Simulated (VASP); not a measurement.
# SiF (R-3m) in VASP: a series of runs, part 2 of 2

VASP 6.6.1. Earlier steps stand in the parts before.

### Step 4. Single point, PBE

This run uses another cell than the first one, of 10.97 Å³/atom, 0.907 times its volume.

File INCAR:

```
SYSTEM = SiF
ALGO     = Normal         ! electronic algorithm
EDIFF    = 1E-6           ! SCF threshold, eV
ENCUT    = 520            ! plane-wave cutoff, eV
GGA      = PE             ! functional
ISIF     = 2              ! what is computed and relaxed
ISMEAR   = 0              ! smearing method
LASPH    = .TRUE.         ! aspherical terms in the spheres
LCHARG   = .FALSE.        ! write CHGCAR
LREAL    = .FALSE.        ! projectors in reciprocal space
LWAVE    = .FALSE.        ! write WAVECAR
NBANDS   = 12             ! bands
NELM     = 100            ! most SCF steps
PREC     = Accurate       ! precision mode
SIGMA    = 0.1            ! smearing width, eV
```

File KPOINTS:

```
k-points
0
G
  6 6 6
  0 0 0
```

File POSCAR:

```
SiF
1.0
    1.5663429000      0.9043284900      2.5806903100
   -1.5663429000      0.9043284900      2.5806903100
    0.0000000000     -1.8086569800      2.5806903100
Si F
1 1
Direct
    0.5000000000      0.5000000000      0.5000000000
    0.0000000000      0.0000000000      0.0000000000
```

Potentials or basis: VASP PAW PBE potentials, release 64 (Si, F).

On the command line:

```bash
$ cat potpaw_PBE.64/Si/POTCAR potpaw_PBE.64/F/POTCAR > POTCAR
$ mpirun -np 1 vasp_std > vasp.out
```

OUTCAR:

```text
SYSTEM = SiF
   EDIFF = 1E-6
   ENCUT = 520
   GGA = PE
   ISIF = 2
   ISMEAR = 0
   LASPH = .TRUE.
   LREAL = .FALSE.
   NELM = 100
   PREC = Accurate

 ion  position               nearest neighbor table
   1  0.500  0.500  0.500-   2 2.22   2 2.22   2 2.22   2 2.22   2 2.22   2 2.22
   2  0.000  0.000  0.000-   1 2.22   1 2.22   1 2.22   1 2.22   1 2.22   1 2.22

  LATTYP: Found a trigonal (rhomboedric) cell.
 ALAT       =     3.1513810583
 COS(alpha) =     0.5059148050

  Lattice vectors:

 A1 = (   1.5663429000,   0.9043284900,   2.5806903100)
 A2 = (  -1.5663429000,   0.9043284900,   2.5806903100)
 A3 = (   0.0000000000,  -1.8086569800,   2.5806903100)

Analysis of symmetry for initial positions (statically):
=====================================================================
 Subroutine PRICEL returns:
 Original cell was already a primitive cell.

 Routine SETGRP: Setting up the symmetry group for a
 trigonal (rhombohedral) supercell.

 Subroutine GETGRP returns: Found 12 space group operations
 (whereof 12 operations were pure point group operations)
 out of a pool of 12 trial point group operations.

The static configuration has the point symmetry D_3d.

Analysis of symmetry for dynamics (positions and initial velocities):
=====================================================================
 Subroutine PRICEL returns:
 Original cell was already a primitive cell.

 Routine SETGRP: Setting up the symmetry group for a
 trigonal (rhombohedral) supercell.

 Subroutine GETGRP returns: Found 12 space group operations
 (whereof 12 operations were pure point group operations)
 out of a pool of 12 trial point group operations.

The dynamic configuration has the point symmetry D_3d.

 Subroutine INISYM returns: Found 12 space group operations
 (whereof 12 operations are pure point group operations),
 and found     1 'primitive' translations

----------------------------------------------------------------------------------------

                                     Primitive cell

  volume of cell :      21.9331

  direct lattice vectors                    reciprocal lattice vectors
     1.566342900  0.904328490  2.580690310     0.319214905  0.184298812  0.129164407
    -1.566342900  0.904328490  2.580690310    -0.319214905  0.184298812  0.129164407
     0.000000000 -1.808656980  2.580690310     0.000000000 -0.368597625  0.129164407

  length of vectors
     3.151381058  3.151381058  3.151381054     0.390573491  0.390573491  0.390573492

  position of ions in fractional coordinates (direct lattice)
     0.500000000  0.500000000  0.500000000
     0.000000000  0.000000000  0.000000000

  ion indices of the primitive-cell ions
   primitive index   ion index
                 1           1
                 2           2

----------------------------------------------------------------------------------------

 KPOINTS: k-points

Automatic generation of k-mesh.
 Grid dimensions read from file:
 generate k-points for:    6    6    6

 Generating k-lattice:

[... 22 lines left out ...]
  0.166667  0.166667  0.000000      6.000000
  0.333333  0.166667  0.000000     12.000000
[... 16 lines left out ...]
  0.500000  0.500000  0.166667      6.000000
 -0.333333  0.500000  0.166667     12.000000
 [... further k-points ...]
   k-points           NKPTS =     32   k-points in BZ     NKDIM =     32   number of bands    NBANDS=     12
   number of dos      NEDOS =    301   number of ions     NIONS =      2
   total plane-waves  NPLWV =  13824
   dimension x,y,z NGX =    24 NGY =   24 NGZ =   24
   dimension x,y,z NGXF=    48 NGYF=   48 NGZF=   48
   ions per type =               1   1
   NGX,Y,Z   is equivalent  to a cutoff of  12.66, 12.66, 12.66 a.u.
   NGXF,Y,Z  is equivalent  to a cutoff of  25.32, 25.32, 25.32 a.u.
 SYSTEM =  SiF
   PREC   = accura    normal or accurate (medium, high low for compatibility)
   ISTART =      0    job   : 0-new  1-cont  2-samecut
   ICHARG =      2    charge: 1-file 2-atom 10-const
   ISPIN  =      1    spin polarized calculation?
   LNONCOLLINEAR =      F non collinear calculations
   LSORBIT =      F    spin-orbit coupling
   LASPH  =      T    aspherical Exc in radial PAW
   ENCUT  =  520.0 eV  38.22 Ry    6.18 a.u.   5.86  5.86  5.86*2*pi/ulx,y,z
   NELM   =    100;   NELMIN=  2; NELMDL= -5     # of ELM steps
   EDIFF  = 0.1E-05   stopping-criterion for ELM
   LREAL  =      F    real-space projection
   EDIFFG = 0.1E-04   stopping-criterion for IOM
   NSW    =      0    number of steps for IOM
   IBRION =     -1    ionic relax: 0-MD 1-quasi-New 2-CG
   NFREE  =      0    steps in history (QN), initial steepest desc. (CG)
   ISIF   =      2    stress and relaxation
   ISYM   =      2    0-nonsym 1-usesym 2-fastsym
   POTIM  = 0.5000    time-step for ionic-motion
   TEBEG  =    0.0;   TEEND  =   0.0 temperature during run
   PSTRESS=    0.0 pullay stress
   NELECT =      11.0000    total number of electrons
   NUPDOWN=      -1.0000    fix difference up-down
   EMIN   =  10.00;   EMAX   =-10.00  energy-range for DOS
   EFERMI =   0.00;   METHOD = LEGACY
   ISMEAR =     0;   SIGMA  =   0.10  broadening in eV -4-tet -1-fermi 0-gaus
   EFERMI_NEDOS =   21; number of points for ismear=-14 and -15
   IALGO  =     38    algorithm
   IMIX   =      4    mixing-type and parameters
     AMIX     =   0.40;   BMIX     =  1.00
     AMIX_MAG =   1.60;   BMIX_MAG =  1.00
  volume/ion in A,a.u.               =      10.97        74.01
  Fermi-wavevector in a.u.,A,eV,Ry     =   1.300686  2.457939 23.018105  1.691783
  Thomas-Fermi vector in A             =   2.431868
   LORBIT       =      0    0 simple, 1 ext, 2 COOP (PROOUT), +10 PAW based schemes
   GGA     = PE    functional components
   LHFCALC =     F    Hartree Fock is set to
   AEXX    =    0.0000 exact exchange contribution
   IVDW    =     0    specifies the selected vdW correction
   LEPSILON=     F    determine dielectric tensor
   LRPA    =     F    only Hartree local field effects (RPA)
 non-spin polarized calculation
 Gauss-broadening in eV      SIGMA  =   0.10
  energy-cutoff  :      520.00
  volume of cell :       21.93
 maximum number of plane-waves:       603
   NGX = 11   NGY = 11   NGZ = 11

 number of electron      11.0000003 magnetization

 Free energy of the ion-electron system (eV)
  ---------------------------------------------------
  ext. energy  EPLUGINS =         0.00000000
  ---------------------------------------------------
  free energy    TOTEN  =        -6.52322480 eV

  energy without entropy =       -6.51936222  energy(sigma->0) =       -6.52129351

 E-fermi :   9.8586     XC(G=0): -11.3515

 val. band max:        9.8200958315   @ k =   0.5000   0.3333   0.1667
 cond. band min:       9.9731947280   @ k =   0.3333   0.3333   0.3333
 fundamental gap:      0.1530988966
 Fermi energy:         9.8585704617

 k-point     1 :       0.0000    0.0000    0.0000
  band No.  band energies     occupation
      1     -18.0295      2.00000
      2       0.5694      2.00000
      3       1.3738      2.00000
      4       1.4137      2.00000
      5       1.4137      2.00000
      6      16.3320      0.00000
      7      16.4194      0.00000
      8      16.4194      0.00000
      9      17.4122      0.00000
     10      17.6254      0.00000
     11      17.6254      0.00000
     12      21.9168      0.00000
[... 331 lines left out ...]
 k-point    24 :      -0.3333    0.5000    0.1667
  band No.  band energies     occupation
      1     -17.3751      2.00000
      2      -1.2202      2.00000
      3      -0.2586      2.00000
      4      -0.2113      2.00000
      5       5.6671      2.00000
      6      10.8803      0.00000
      7      11.2543      0.00000
      8      12.1044      0.00000
      9      17.1856      0.00000
     10      22.9235      0.00000
     11      23.0961      0.00000
     12      26.1093      0.00000

 [... further k-points ...]

------------------------ aborting loop because EDIFF is reached ----------------------------------------

  FORCE on cell =-STRESS in cart. coord.  units (eV):
  Direction    XX          YY          ZZ          XY          YZ          ZX
  --------------------------------------------------------------------------------------
  -------------------------------------------------------------------------------------
  Total        7.3103525      7.3103524      7.7351369      0.0000000      0.0000000      0.0000000
  in kB      534.0091556    534.0091498    565.0389519      0.0000000      0.0000000      0.0000000
  external PRESSURE =     544.3524191 kB  Pullay stress =       0.0000000 kB

 VOLUME and BASIS-vectors are now :
 -----------------------------------------------------------------------------
  energy-cutoff  :      520.00
  volume of cell :       21.93
      direct lattice vectors                 reciprocal lattice vectors
     1.566342900  0.904328490  2.580690310     0.319214905  0.184298812  0.129164407
    -1.566342900  0.904328490  2.580690310    -0.319214905  0.184298812  0.129164407
     0.000000000 -1.808656980  2.580690310     0.000000000 -0.368597625  0.129164407

 POSITION                                       TOTAL-FORCE (eV/Angst)
 -----------------------------------------------------------------------------------
      0.00000      0.00000      3.87104         0.000000     -0.000000      0.000000
      0.00000      0.00000      0.00000         0.000000      0.000000      0.000000
 -----------------------------------------------------------------------------------
    total drift:                               -0.000000     -0.000000     -0.000000

  FREE ENERGIE OF THE ION-ELECTRON SYSTEM (eV)
  ---------------------------------------------------
  free  energy   TOTEN  =        -6.5232247993 eV

  energy  without entropy=       -6.5193622194  energy(sigma->0) =       -6.52129351
```

Wall time 6.3 s (1 thread of AMD EPYC 7R13 (Zen 3), shared host); peak memory 0.1 GiB.

What came out:

* Free energy: -6.5232 eV
* Pressure: 54.4 GPa
* Band gap on the k mesh: none (metal or under the smearing width)

Caveat: the k mesh is coarse (spacing up to 0.41 Å⁻¹), so the values aren't converged; the pressure on the cell as given is tens of GPa; an odd number of electrons without spin polarisation forces a metal; a magnetic or distorted state may lie lower.

### Step 5. Overview

| task | cell | k mesh | cutoff (eV) | mesh quality | gap on the mesh (eV) | pressure (GPa) |
| --- | --- | --- | --- | --- | --- | --- |
| single point | R-3m, 12.09 Å³/atom | 9 × 9 × 9 | 520 | not flagged | none | -0.3 |
| relaxation of cell and atoms | relaxed | 9 × 9 × 9 | 600 | not flagged | none | -0.2 |
| single point | R-3m, 10.97 Å³/atom | 6 × 6 × 6 | 520 | coarse | none | 54.4 |

Alike in all rows: level PBE; potentials or basis VASP PAW PBE potentials, release 64 (Si, F); no spin polarisation; smearing gaussian 0.1 eV.

Caveats: some runs use coarse meshes; an odd number of electrons without spin polarisation forces a metal; a magnetic or distorted state may lie lower; the pressure on the cell as given is tens of GPa (some runs).

Absolute energies hang on the potentials; compare differences alone.
